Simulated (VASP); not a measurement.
# H3SeI (Cm) in VASP: a series of runs

Runs on H3SeI. Level: r2SCAN. Tasks: single point.

All numbers are computed with VASP 6.6.1; they aren't measurements. Logs are shortened: lines on timing, memory, paths and dates and some standing lists are left out, and cuts for length are marked.

### Step 1. The cell of the first run

The typed cell holds 5 atoms: a = 4.704 Å, b = 4.704 Å, c = 4.706 Å, α = 79.66°, β = 79.66°, γ = 79.66°.

### Step 2. Single point, r2SCAN

POSCAR

```
H3SeI
1.0
    4.7036671970      0.0000000000      0.0000000000
    0.8441281350      4.6273029720      0.0000000000
    0.8447222920      0.7045656400      4.5751665870
H I Se
3 1 1
Direct
    0.7020259067      0.7020259067      0.3287480991
    0.3330768515      0.7020531082      0.6977612791
    0.7020531082      0.3330768515      0.6977612791
    0.0285192001      0.0285192001      0.0244411305
    0.4929069335      0.4929069335      0.4887472121
```

INCAR.step1

```
SYSTEM = H3SeI
ALGO = Normal ; EDIFF = 1E-4
ENCUT = 520 ; GGA = PE
ISMEAR = 0 ; LASPH = .TRUE.
LCHARG = .FALSE. ; LREAL = .FALSE.
LWAVE = .TRUE. ; NBANDS = 16
NELM = 60 ; PREC = Accurate
SIGMA = 0.01
```

INCAR.step2

```
SYSTEM = H3SeI
ALGO = Normal ; EDIFF = 1E-6
ENCUT = 520 ; ISIF = 2
ISMEAR = 0 ; ISTART = 1
LASPH = .TRUE. ; LCHARG = .FALSE.
LMIXTAU = .TRUE. ; LREAL = .FALSE.
LWAVE = .FALSE. ; METAGGA = R2SCAN
NBANDS = 16 ; NELM = 60
PREC = Accurate ; SIGMA = 0.01
```

KPOINTS

```
k-points
0
G
  6 6 6
  0 0 0
```

Potentials or basis: VASP PAW PBE potentials, release 64 (H, I, Se).

The run is started by

```console
$ cat potpaw_PBE.64/H/POTCAR potpaw_PBE.64/I/POTCAR potpaw_PBE.64/Se/POTCAR > POTCAR
$ cp INCAR.step1 INCAR
$ mpirun -np 1 vasp_std > vasp.out
$ cp INCAR.step2 INCAR
$ mpirun -np 1 vasp_std > vasp.out
```

OUTCAR:

```text
SYSTEM = H3SeI
   EDIFF = 1E-6
   ENCUT = 520
   ISIF = 2
   ISMEAR = 0
   ISTART = 1
   LASPH = .TRUE.
   LREAL = .FALSE.
   METAGGA = R2SCAN
   NELM = 60
   PREC = Accurate

 ion  position               nearest neighbor table
   1  0.702  0.702  0.329-   5 1.52
   2  0.333  0.702  0.698-   5 1.52
   3  0.702  0.333  0.698-   5 1.52
   4  0.029  0.029  0.024-
   5  0.493  0.493  0.489-   2 1.52   3 1.52   1 1.52

  LATTYP: Found a base centered monoclinic cell.
 ALAT       =     7.2242623042
 B/A-ratio  =     0.8340796109
 C/A-ratio  =     0.6513524816
 COS(beta)  =    -0.2337639043

  Lattice vectors:

 A1 = (  -4.7036671970,   0.0000000000,   0.0000000000)
 A2 = (  -0.8441281350,  -4.6273029720,   0.0000000000)
 A3 = (   0.8447222920,   0.7045656400,   4.5751665870)

Analysis of symmetry for initial positions (statically):
=====================================================================
 Subroutine PRICEL returns:
 Original cell was already a primitive cell.

 Routine SETGRP: Setting up the symmetry group for a
 base centered monoclinic supercell.

 Subroutine GETGRP returns: Found  2 space group operations
 (whereof  2 operations were pure point group operations)
 out of a pool of  4 trial point group operations.

The static configuration has the point symmetry C_1h.

Analysis of symmetry for dynamics (positions and initial velocities):
=====================================================================
 Subroutine PRICEL returns:
 Original cell was already a primitive cell.

 Routine SETGRP: Setting up the symmetry group for a
 base centered monoclinic supercell.

 Subroutine GETGRP returns: Found  2 space group operations
 (whereof  2 operations were pure point group operations)
 out of a pool of  4 trial point group operations.

The dynamic configuration has the point symmetry C_1h.

 Subroutine INISYM returns: Found  2 space group operations
 (whereof  2 operations are pure point group operations),
 and found     1 'primitive' translations

----------------------------------------------------------------------------------------

                                     Primitive cell

  volume of cell :      99.5798

  direct lattice vectors                    reciprocal lattice vectors
     4.703667197  0.000000000  0.000000000     0.212600075 -0.038783219 -0.033280253
     0.844128135  4.627302972  0.000000000     0.000000000  0.216108607 -0.033280252
     0.844722292  0.704565640  4.575166587     0.000000000  0.000000000  0.218571276

  length of vectors
     4.703667197  4.703667197  4.705541179     0.218656135  0.218656135  0.218571276

  position of ions in fractional coordinates (direct lattice)
     0.702025907  0.702025907  0.328748099
     0.333076852  0.702053108  0.697761279
     0.702053108  0.333076852  0.697761279
     0.028519200  0.028519200  0.024441131
     0.492906934  0.492906934  0.488747212

  ion indices of the primitive-cell ions
   primitive index   ion index
                 1           1
                 2           2
                 3           3
                 4           4
                 5           5

----------------------------------------------------------------------------------------

 KPOINTS: k-points

Automatic generation of k-mesh.
 Grid dimensions read from file:
 generate k-points for:    6    6    6

 Generating k-lattice:

  Cartesian coordinates                     Fractional coordinates (reciprocal lattice)
     0.035433346 -0.006463870 -0.005546709     0.166666667  0.000000000  0.000000000
     0.000000000  0.036018101 -0.005546709     0.000000000  0.166666667  0.000000000
     0.000000000  0.000000000  0.036428546     0.000000000  0.000000000  0.166666667

  Length of vectors
     0.036442689  0.036442689  0.036428546

  Shift w.r.t. Gamma in fractional coordinates (k-lattice)
     0.000000000  0.000000000  0.000000000

 Subroutine IBZKPT returns following result:
 ===========================================

 Found     68 irreducible k-points:

 Following reciprocal coordinates:
            Coordinates               Weight
  0.000000  0.000000  0.000000      1.000000
  0.166667 -0.000000 -0.000000      4.000000
  0.333333 -0.000000 -0.000000      4.000000
  0.500000  0.000000  0.000000      2.000000
  0.166667  0.166667 -0.000000      2.000000
  0.333333  0.166667  0.000000      4.000000
[... 16 lines left out ...]
 -0.333333  0.166667  0.166667      4.000000
 -0.166667  0.166667  0.166667      4.000000
 [... further k-points ...]
   k-points           NKPTS =     68   k-points in BZ     NKDIM =     68   number of bands    NBANDS=     16
   number of dos      NEDOS =    301   number of ions     NIONS =      5
   total plane-waves  NPLWV =  46656
   dimension x,y,z NGX =    36 NGY =   36 NGZ =   36
   dimension x,y,z NGXF=    72 NGYF=   72 NGZF=   72
   ions per type =               3   1   1
   NGX,Y,Z   is equivalent  to a cutoff of  12.72, 12.72, 12.72 a.u.
   NGXF,Y,Z  is equivalent  to a cutoff of  25.45, 25.45, 25.44 a.u.
 SYSTEM =  H3SeI
   PREC   = accura    normal or accurate (medium, high low for compatibility)
   ISTART =      1    job   : 0-new  1-cont  2-samecut
   ICHARG =      0    charge: 1-file 2-atom 10-const
   ISPIN  =      1    spin polarized calculation?
   LNONCOLLINEAR =      F non collinear calculations
   LSORBIT =      F    spin-orbit coupling
   LASPH  =      T    aspherical Exc in radial PAW
   ENCUT  =  520.0 eV  38.22 Ry    6.18 a.u.   8.75  8.75  8.75*2*pi/ulx,y,z
   NELM   =     60;   NELMIN=  2; NELMDL=  0     # of ELM steps
   EDIFF  = 0.1E-05   stopping-criterion for ELM
   LREAL  =      F    real-space projection
   EDIFFG = 0.1E-04   stopping-criterion for IOM
   NSW    =      0    number of steps for IOM
   IBRION =     -1    ionic relax: 0-MD 1-quasi-New 2-CG
   NFREE  =      0    steps in history (QN), initial steepest desc. (CG)
   ISIF   =      2    stress and relaxation
   ISYM   =      2    0-nonsym 1-usesym 2-fastsym
   POTIM  = 0.5000    time-step for ionic-motion
   TEBEG  =    0.0;   TEEND  =   0.0 temperature during run
   PSTRESS=    0.0 pullay stress
   NELECT =      16.0000    total number of electrons
   NUPDOWN=      -1.0000    fix difference up-down
   EMIN   =  10.00;   EMAX   =-10.00  energy-range for DOS
   EFERMI =   0.00;   METHOD = LEGACY
   ISMEAR =     0;   SIGMA  =   0.01  broadening in eV -4-tet -1-fermi 0-gaus
   EFERMI_NEDOS =   21; number of points for ismear=-14 and -15
   IALGO  =     38    algorithm
   IMIX   =      4    mixing-type and parameters
     AMIX     =   0.40;   BMIX     =  1.00
     AMIX_MAG =   1.60;   BMIX_MAG =  1.00
  volume/ion in A,a.u.               =      19.92       134.40
  Fermi-wavevector in a.u.,A,eV,Ry     =   0.890002  1.681860 10.777225  0.792104
  Thomas-Fermi vector in A             =   2.011636
   LORBIT       =      0    0 simple, 1 ext, 2 COOP (PROOUT), +10 PAW based schemes
   METAGGA = R2SCAN    functional components
   LHFCALC =     F    Hartree Fock is set to
   AEXX    =    0.0000 exact exchange contribution
   IVDW    =     0    specifies the selected vdW correction
   LEPSILON=     F    determine dielectric tensor
   LRPA    =     F    only Hartree local field effects (RPA)
 non-spin polarized calculation
 Gauss-broadening in eV      SIGMA  =   0.01
  energy-cutoff  :      520.00
  volume of cell :       99.58
 maximum number of plane-waves:      2696
   NGX = 17   NGY = 17   NGZ = 17

 number of electron      16.0000000 magnetization

 Free energy of the ion-electron system (eV)
  ---------------------------------------------------
  ext. energy  EPLUGINS =         0.00000000
  ---------------------------------------------------
  free energy    TOTEN  =       -49.40280827 eV

  energy without entropy =      -49.40280827  energy(sigma->0) =      -49.40280827

 E-fermi :   0.2849     XC(G=0):  -7.9791

 val. band max:        0.1842380014   @ k =   0.5000   0.0000   0.5000
 cond. band min:       4.2553871452   @ k =   0.5000   0.5000   0.0000
 fundamental gap:      4.0711491438
 Fermi energy:         0.2849216801

 k-point     1 :       0.0000    0.0000    0.0000
  band No.  band energies     occupation
      1     -14.6901      2.00000
      2     -10.8378      2.00000
      3      -5.6348      2.00000
      4      -5.6336      2.00000
      5      -3.3551      2.00000
      6       0.1257      2.00000
[... 8 lines left out ...]
     15      11.0753      0.00000
     16      11.5742      0.00000

 k-point     2 :       0.1667   -0.0000   -0.0000
  band No.  band energies     occupation
      1     -14.6616      2.00000
      2     -10.8895      2.00000
      3      -5.5889      2.00000
      4      -5.5578      2.00000
      5      -3.3921      2.00000
      6      -0.3177      2.00000
[... 8 lines left out ...]
     15      10.2301      0.00000
     16      11.0111      0.00000

 k-point     3 :       0.3333   -0.0000   -0.0000
  band No.  band energies     occupation
      1     -14.6026      2.00000
      2     -10.9951      2.00000
      3      -5.4917      2.00000
      4      -5.3877      2.00000
      5      -3.4591      2.00000
      6      -1.0126      2.00000
[... 8 lines left out ...]
     15       9.2256      0.00000
     16       9.9017      0.00000

 k-point     4 :       0.5000    0.0000    0.0000
  band No.  band energies     occupation
      1     -14.5719      2.00000
      2     -11.0491      2.00000
      3      -5.4397      2.00000
      4      -5.2909      2.00000
      5      -3.4910      2.00000
      6      -1.3175      2.00000
[... 8 lines left out ...]
     15       8.4511      0.00000
     16      10.1098      0.00000
[... 324 lines left out ...]
 k-point    22 :       0.5000    0.1667    0.1667
  band No.  band energies     occupation
      1     -14.5542      2.00000
      2     -10.9682      2.00000
      3      -5.5488      2.00000
      4      -5.5049      2.00000
      5      -3.6594      2.00000
      6      -1.0320      2.00000
[... 8 lines left out ...]
     15       9.1933      0.00000
     16      10.4942      0.00000

 k-point    23 :      -0.3333    0.1667    0.1667
  band No.  band energies     occupation
      1     -14.5620      2.00000
      2     -11.0013      2.00000
      3      -5.5822      2.00000
      4      -5.3719      2.00000
      5      -3.7187      2.00000
      6      -0.8188      2.00000
[... 8 lines left out ...]
     15       8.8008      0.00000
     16      11.0955      0.00000

 k-point    24 :      -0.1667    0.1667    0.1667
  band No.  band energies     occupation
      1     -14.6083      2.00000
      2     -10.9574      2.00000
      3      -5.6894      2.00000
      4      -5.3405      2.00000
      5      -3.5931      2.00000
      6      -0.7619      2.00000
[... 8 lines left out ...]
     15      10.2321      0.00000
     16      10.6664      0.00000

 [... further k-points ...]
[... 5 lines left out ...]
  --------------------------------------------------------------------------------------
  -------------------------------------------------------------------------------------
  Total        0.0037810      0.0065356      0.0065323     -0.0075501     -0.0051738     -0.0062032
  in kB        0.0608339      0.1051543      0.1051010     -0.1214768     -0.0832428     -0.0998064
  external PRESSURE =       0.0903630 kB  Pullay stress =       0.0000000 kB

 VOLUME and BASIS-vectors are now :
 -----------------------------------------------------------------------------
  energy-cutoff  :      520.00
  volume of cell :       99.58
      direct lattice vectors                 reciprocal lattice vectors
     4.703667197  0.000000000  0.000000000     0.212600075 -0.038783219 -0.033280253
     0.844128135  4.627302972  0.000000000     0.000000000  0.216108607 -0.033280252
     0.844722292  0.704565640  4.575166587     0.000000000  0.000000000  0.218571276

 POSITION                                       TOTAL-FORCE (eV/Angst)
 -----------------------------------------------------------------------------------
      4.17240      3.48011      1.50408         0.024905      0.020773     -0.015857
      2.74872      3.74023      3.19237        -0.008382      0.027126      0.023270
      4.17280      2.03287      3.19237         0.025181     -0.013114      0.023270
      0.17886      0.14919      0.11182         0.000588      0.000491      0.000173
      3.14740      2.62518      2.23610        -0.042292     -0.035275     -0.030854
 -----------------------------------------------------------------------------------
    total drift:                               -0.000074     -0.000062     -0.000133

  FREE ENERGIE OF THE ION-ELECTRON SYSTEM (eV)
  ---------------------------------------------------
  free  energy   TOTEN  =       -49.4028082744 eV

  energy  without entropy=      -49.4028082744  energy(sigma->0) =      -49.40280827
```

Wall time 2 min (1 thread of Intel Xeon 6975P-C (Granite Rapids), shared host); peak memory 0.29 GiB.

Results:

* Free energy: -49.4028 eV
* Pressure: 0.0 GPa
* Largest force: 0.063 eV/Å
* Band gap on the k mesh: 4.07 eV, indirect (the least direct gap lies 0.6 meV higher)

Forces on the atoms (eV/Å):
```
H    0.025  0.021 -0.016
H   -0.008  0.027  0.023
H    0.025 -0.013  0.023
I    0.001  0.000  0.000
Se  -0.042 -0.035 -0.031
```

Caveat: the PAW data sets were made with another functional, which shifts forces and pressure a little; spin-orbit coupling is left out, which moves the levels of the heavy elements. r2SCAN opens gaps a little over a GGA but as a rule still falls short of measured ones.

### Step 3. Single point, r2SCAN

POSCAR

```
H3SeI
1.0
    3.6015319581     -3.0128049456      0.2765122310
    3.6015319581      3.0128049456      0.2765122310
   -1.4469915051      0.0000000000      4.4775365294
H I Se
3 1 1
Direct
    0.7020259067      0.7020259067      0.6712519009
    0.7020531082      0.3330768515      0.3022387209
    0.3330768515      0.7020531082      0.3022387209
    1.0285192001      1.0285192001     -0.0244411305
    0.4929069335      0.4929069335      0.5112527879
```

INCAR.step1

```
PREC = Accurate
ENCUT = 520
ISMEAR = 0
SIGMA = 0.01
LREAL = F
LASPH = T
NELM = 80
NBANDS = 16
GGA = PE
ALGO = Normal
EDIFF = 1E-4
LWAVE = T
LCHARG = F
```

INCAR.step2

```
PREC = Accurate
ENCUT = 520
EDIFF = 1E-7
ISMEAR = 0
SIGMA = 0.01
LREAL = F
LASPH = T
NELM = 80
ALGO = Normal
ISIF = 2
LWAVE = F
LCHARG = F
METAGGA = R2SCAN
LMIXTAU = T
NBANDS = 16
ISTART = 1
```

KPOINTS

```
regular mesh
0
Gamma
  6 6 6
```

Potentials or basis: VASP PAW PBE potentials, release 64 (H, I, Se).

The run is started by

```console
$ cat potpaw_PBE.64/H/POTCAR potpaw_PBE.64/I/POTCAR potpaw_PBE.64/Se/POTCAR > POTCAR
$ cp INCAR.step1 INCAR
$ mpirun -np 1 vasp_std > vasp.out
$ cp INCAR.step2 INCAR
$ mpirun -np 1 vasp_std > vasp.out
```

Run time: 2 min. Hardware: 1 thread of Intel Xeon 6975P-C (Granite Rapids), shared host; peak memory 0.29 GiB.

The run converged. Its results:

- Free energy: -49.4028 eV
- Pressure: 0.0 GPa
- Largest force: 0.063 eV/Å
- Band gap on the k mesh: 4.07 eV, indirect (the least direct gap lies 0.6 meV higher)

Forces on the atoms (eV/Å):
```
H    0.031  0.000  0.018
H    0.013 -0.026 -0.022
H    0.013  0.026 -0.022
I    0.001  0.000  0.000
Se  -0.057  0.000  0.027
```

Levels at points of the mesh, in eV from the valence-band top:
```csv
k point,band 4,band 5,band 6,band 7,band 8,band 9,band 10,band 11,band 12,band 13
"(0.00, 0.00, 0.00)",-5.82,-3.54,-0.06,-0.05,-0.05,4.26,4.29,4.29,5.69,5.69
"(0.50, 0.00, 0.00)",-5.48,-3.68,-1.50,-0.98,-0.44,5.53,5.94,6.98,7.38,7.44
"(0.50, 0.50, 0.00)",-5.88,-4.10,-0.46,-0.30,0.00,4.07,4.16,4.97,5.78,10.14
"(0.00, 0.00, 0.50)",-5.47,-3.67,-1.50,-0.98,-0.44,5.53,5.94,6.98,7.38,7.44
"(0.50, 0.00, 0.50)",-5.88,-4.10,-0.46,-0.30,0.00,4.07,4.16,4.97,5.79,10.14
"(0.50, 0.50, 0.50)",-5.87,-4.01,-1.52,-1.52,-1.23,6.25,6.25,7.20,7.81,9.12
```

Caveat: the PAW data sets were made with another functional, which shifts forces and pressure a little; spin-orbit coupling is left out, which moves the levels of the heavy elements. r2SCAN opens gaps a little over a GGA but as a rule still falls short of measured ones.
